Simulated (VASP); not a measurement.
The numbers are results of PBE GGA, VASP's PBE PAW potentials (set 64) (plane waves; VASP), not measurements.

VASP input:

**INCAR**
```
SYSTEM  =  K
PREC  =  Accurate; ENCUT  =  300; LREAL  =  .FALSE.
LASPH  =  .TRUE.
EDIFF  =  1E-6; NELM  =  100; ALGO  =  Normal
ISMEAR  =  -1; SIGMA  =  0.1
GGA  =  PE
ISIF  =  2
LWAVE  =  .FALSE.; LCHARG  =  .FALSE.
```

**KPOINTS**
```
Automatic mesh
0
Gamma
12 12 12
0 0 0
```

File POSCAR:
```
K
1
   -2.5872000000     2.5872000000     2.5872000000
    2.5872000000    -2.5872000000     2.5872000000
    2.5872000000     2.5872000000    -2.5872000000
K
1
Direct
  0.0000000000   0.0000000000   0.0000000000
```

POTCAR, in this order: K_sv (PBE.64 set). Program: vasp_std.

Output of the run:

### OSZICAR
```
       N       E                     dE             d eps       ncg     rms          rms(c)
DAV:   1     0.296465158969E+02    0.29647E+02   -0.29338E+03  1176   0.577E+02
DAV:   2    -0.334372008904E+00   -0.29981E+02   -0.29846E+02  1192   0.172E+02
DAV:   3    -0.104656770362E+01   -0.71220E+00   -0.71134E+00  1880   0.241E+01
DAV:   4    -0.105424395897E+01   -0.76763E-02   -0.76713E-02  1792   0.212E+00
DAV:   5    -0.105433655526E+01   -0.92596E-04   -0.92542E-04  1960   0.120E-01    0.238E+00
DAV:   6    -0.105398643590E+01    0.35012E-03   -0.13648E-03  1832   0.264E-01    0.146E+00
DAV:   7    -0.105416721891E+01   -0.18078E-03   -0.29452E-03  1848   0.390E-01    0.545E-02
DAV:   8    -0.105422810049E+01   -0.60882E-04   -0.13613E-04  1696   0.152E-01    0.162E-02
DAV:   9    -0.105423558344E+01   -0.74829E-05   -0.10181E-05  1864   0.241E-02    0.505E-03
DAV:  10    -0.105423586612E+01   -0.28269E-06   -0.22758E-06  1752   0.117E-02
   1 F= -.10542359E+01 E0= -.10414659E+01  d E =-.255400E-01
```

### OUTCAR
```
------------------------ aborting loop because EDIFF is reached ----------------------------------------
  FORCE on cell =-STRESS in cart. coord.  units (eV):
  Direction    XX          YY          ZZ          XY          YZ          ZX
  --------------------------------------------------------------------------------------
  Total        0.0523416      0.0523416      0.0523416     -0.0000000     -0.0000000      0.0000000
  in kB        1.2106195      1.2106195      1.2106195     -0.0000000     -0.0000000      0.0000000
  external PRESSURE =       1.2106195 kB  Pullay stress =       0.0000000 kB
  volume of cell :       69.27
      direct lattice vectors                 reciprocal lattice vectors
    -2.587200000  2.587200000  2.587200000     0.000000000  0.193259122  0.193259122
     2.587200000 -2.587200000  2.587200000     0.193259122  0.000000000  0.193259122
     2.587200000  2.587200000 -2.587200000     0.193259122  0.193259122  0.000000000
 POSITION                                       TOTAL-FORCE (eV/Angst)
 -----------------------------------------------------------------------------------
      0.00000      0.00000      0.00000        -0.000000     -0.000000      0.000000
 -----------------------------------------------------------------------------------
    total drift:                               -0.000000     -0.000000     -0.000000
  FREE ENERGIE OF THE ION-ELECTRON SYSTEM (eV)
  ---------------------------------------------------
  free  energy   TOTEN  =        -1.0542358661 eV

  energy  without entropy=       -1.0286958417  energy(sigma->0) =       -1.04146585
```
(Selected blocks of OUTCAR.)

File OUTCAR:
```
 val. band max:       -0.0147595206   @ k =   0.2500   0.2500   0.0000

 cond. band min:       0.0520237870   @ k =   0.3333   0.1667   0.0000


 Fermi energy:         0.0152984455

 k-point     1 :       0.0000    0.0000    0.0000
  band No.  band energies     occupation
      1     -32.0835      2.00000
      2     -15.5259      2.00000
      3     -15.5259      2.00000
      4     -15.5259      2.00000
      5      -2.2249      2.00000
      6       4.3682      0.00000
      7       4.3682      0.00000
      8       4.3682      0.00000

 k-point     2 :       0.0833    0.0000    0.0000
  band No.  band energies     occupation
      1     -32.0832      2.00000
      2     -15.5321      2.00000
      3     -15.5279      2.00000
      4     -15.5262      2.00000
      5      -2.1341      2.00000
      6       4.2378      0.00000
      7       4.2512      0.00000
      8       4.4425      0.00000

 k-point     3 :       0.1667    0.0000    0.0000
  band No.  band energies     occupation
      1     -32.0822      2.00000
      2     -15.5478      2.00000
      3     -15.5333      2.00000
      4     -15.5264      2.00000
      5      -1.8662      2.00000
      6       3.7299      0.00000
      7       3.9774      0.00000
      8       4.6630      0.00000

 k-point     4 :       0.2500    0.0000    0.0000
  band No.  band energies     occupation
      1     -32.0808      2.00000
      2     -15.5684      2.00000
      3     -15.5401      2.00000
      4     -15.5263      2.00000
      5      -1.4344      2.00000
      6       2.9947      0.00000
      7       3.6735      0.00000
      8       5.0235      0.00000

 k-point     5 :       0.3333    0.0000    0.0000
  band No.  band energies     occupation
      1     -32.0794      2.00000
      2     -15.5890      2.00000
      3     -15.5470      2.00000
      4     -15.5261      2.00000
      5      -0.8607      1.99969
      6       2.2079      0.00000
      7       3.4201      0.00000
...
```

At this cut-off the stress carries a Pulay error, which pulls relaxed volumes low.

The structure is a typed K crystal (Im-3m). The cell was not relaxed at this level: its lattice was set by scaling a typed bcc cell by 0.98, which makes the volume 5.9 % smaller than that cell's, and it was held fixed in this run.
